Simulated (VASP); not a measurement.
A 63-atom supercell of CdTe (zinc blende) holds I on the Te site with a neighbouring Cd vacancy in charge state +0. It is relaxed twice, with the total moment held at 1 and at 3 μB. Level of theory: PBE GGA, VASP's PBE PAW potentials (set 64) (plane waves; VASP). Run with PREC = Normal, LREAL = Auto, ISYM = 0, EDIFF = 1E-5, 400 eV cut-off, 1×1×1 Γ-centred mesh, Gaussian smearing of 0.050 eV, potentials Cd Te I.

The supercell is sampled at Γ alone, which is coarse: total energies, pressure and levels can be off, energies of defects by several tenths of an eV.

Problem. Which spin state lies lower, and by how much?

Solution. The state with 1 μB lies lower, by 0.60 eV.

The cell is a supercell with a defect, built from CdTe (zinc blende).
